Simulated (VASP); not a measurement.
Computed with PBE GGA, VASP's PBE PAW potentials (set 64) (plane waves; VASP).

VASP ran on this input.

**KPOINTS**
```
Automatic mesh
0
Gamma
1 1 1
0 0 0
```

### INCAR
```
NELECT=292.0
EDIFF=1E-5
ISYM=0
LWAVE=.FALSE.
LREAL=Auto
EDIFFG=-0.03   ! ionic stop
NELMIN=4
PREC=Normal
GGA=PE   ! PBE
LCHARG=.FALSE.
ISMEAR=0   ! Gaussian
IBRION=2
ISIF=2   ! forces and stress, cell fixed
NSW=60   ! most ionic steps
LASPH=.TRUE.   ! aspherical one-centre terms
LMAXMIX=4   ! l cut-off of mixed one-centre charges
NELM=100
SIGMA=0.05
SYSTEM=Ga36MgN36
ENCUT=400
ALGO=Fast   ! Davidson, then RMM-DIIS
```

**POSCAR**
```
Ga36MgN36
1.0
  4.8683178924  -8.4321738171   0.0000000000
  4.8683178924   8.4321738171   0.0000000000
  0.0000000000   0.0000000000  10.5562839808
Ga N Mg
36 36 1
Cart
  1.6227710080  -0.9369072650   2.6390709952
  1.6227710080   0.9369072650   0.0000000000
  1.6570293610  -0.9279101355   7.8964804439
  1.6004887170   0.9578274882   5.2702670026
  3.2455420161   1.8738145300   2.6390709952
  3.2455468844   3.7476374921   0.0000000000
  3.2602345995   1.8338797548   7.9022864001
  3.2455468844   3.7476374921   5.2781419904
  4.8683178924   4.6845447571   2.6390709952
  4.8683178924   6.5583592871   0.0000000000
  4.8683178924   4.6845447571   7.9172129856
  4.8683178924   6.5583592871   5.2781419904
  3.2455468844  -3.7476374921   2.6390709952
  3.2455420161  -1.8738145300   0.0000000000
  3.2455468844  -3.7476374921   7.9172129856
  3.2358443268  -1.9192808112   5.2536936367
  4.8683178924  -0.9369156972   2.6390709952
  4.8683178924   0.9369156972   0.0000000000
  4.8189190707  -0.9258105242   7.9540121916
  4.8438107801   0.9742364985   5.2706681413
  6.4910937687   1.8738145300   2.6390709952
  6.4910889004   3.7476374921   0.0000000000
  6.4910937687   1.8738145300   7.9172129856
  6.4910889004   3.7476374921   5.2781419904
  4.8683178924  -6.5583592871   2.6390709952
  4.8683178924  -4.6845447571   0.0000000000
  4.8683178924  -6.5583592871   7.9172129856
  4.8683178924  -4.6845447571   5.2781419904
  6.4910889004  -3.7476374921   2.6390709952
  6.4910937687  -1.8738145300   0.0000000000
  6.4910889004  -3.7476374921   7.9172129856
  6.4910937687  -1.8738145300   5.2781419904
  8.1138647768  -0.9369072650   2.6390709952
  8.1138647768   0.9369072650   0.0000000000
  8.1138647768  -0.9369072650   7.9172129856
  8.1138647768   0.9369072650   5.2781419904
  1.6050844091  -0.9327333390   4.6025081468
  1.6227710080   0.9369072650   1.9898595304
  1.6227710080  -0.9369072650   9.9070725160
  1.5897881543   0.8910615359   7.2468995091
  3.2502983626   1.8680384909   4.5817439362
  3.2455468844   3.7476374921   1.9898595304
  3.2455420161   1.8738145300   9.9070725160
  3.2455468844   3.7476374921   7.2680015208
  4.8683178924   4.6845447571   4.6289305256
  4.8683178924   6.5583592871   1.9898595304
  4.8683178924   4.6845447571   9.9070725160
  4.8683178924   6.5583592871   7.2680015208
  3.2455468844  -3.7476374921   4.6289305256
  3.2455420161  -1.8738145300   1.9898595304
  3.2455468844  -3.7476374921   9.9070725160
  3.2152513421  -1.9144744721   7.2754331447
  4.8492389546  -0.9093340566   4.5998057381
  4.8683178924   0.9369156972   1.9898595304
  4.8683178924  -0.9369156972   9.9070725160
  4.8923284362   0.9345715528   7.2884173740
  6.4910937687   1.8738145300   4.6289305256
  6.4910889004   3.7476374921   1.9898595304
  6.4910937687   1.8738145300   9.9070725160
  6.4910889004   3.7476374921   7.2680015208
  4.8683178924  -6.5583592871   4.6289305256
  4.8683178924  -4.6845447571   1.9898595304
  4.8683178924  -6.5583592871   9.9070725160
  4.8683178924  -4.6845447571   7.2680015208
  6.4910889004  -3.7476374921   4.6289305256
  6.4910937687  -1.8738145300   1.9898595304
  6.4910889004  -3.7476374921   9.9070725160
  6.4910937687  -1.8738145300   7.2680015208
  8.1138647768  -0.9369072650   4.6289305256
  8.1138647768   0.9369072650   1.9898595304
  8.1138647768  -0.9369072650   9.9070725160
  8.1138647768   0.9369072650   7.2680015208
  3.2673569485   0.0080864547   6.3277321940
```

POTCAR, in this order: Ga N Mg (PBE.64 set). Program: vasp_gam.

At this cut-off the stress carries a Pulay error, which pulls relaxed volumes low. The cell is charged, with a uniform compensating background. The supercell is sampled at Γ alone, which is coarse: total energies, pressure and levels can be off, energies of defects by several tenths of an eV.

**Question.** Predict the energy per atom (σ→0).

**Answer.** 
The energy per atom (σ→0) is -5.740 eV/atom.

OSZICAR:
```
...
RMM:   4    -0.419015519259E+03    0.60926E-05   -0.41373E-05   276   0.139E-02
  24 F= -.41901552E+03 E0= -.41901070E+03  d E =-.189268E-03
       N       E                     dE             d eps       ncg     rms          rms(c)
DAV:   1    -0.419015547232E+03   -0.21880E-04   -0.67292E-03   380   0.209E-01    0.167E-02
RMM:   2    -0.419015556369E+03   -0.91374E-05   -0.12514E-04   360   0.245E-02    0.713E-03
RMM:   3    -0.419015556756E+03   -0.38664E-06   -0.15215E-05   229   0.860E-03    0.445E-03
RMM:   4    -0.419015556459E+03    0.29702E-06   -0.30519E-06   209   0.371E-03
  25 F= -.41901556E+03 E0= -.41901066E+03  d E =-.226468E-03
```

The cell is a supercell with a defect, built from GaN (wurtzite): Mg_i, charge -2. Interstitial Mg is a double donor, so at this charge four electrons lie above the valence band, the last two in conduction-like states: this is no realistic bound charge state of the defect. The run is not spin-polarised, so no state with unpaired spins was tried.
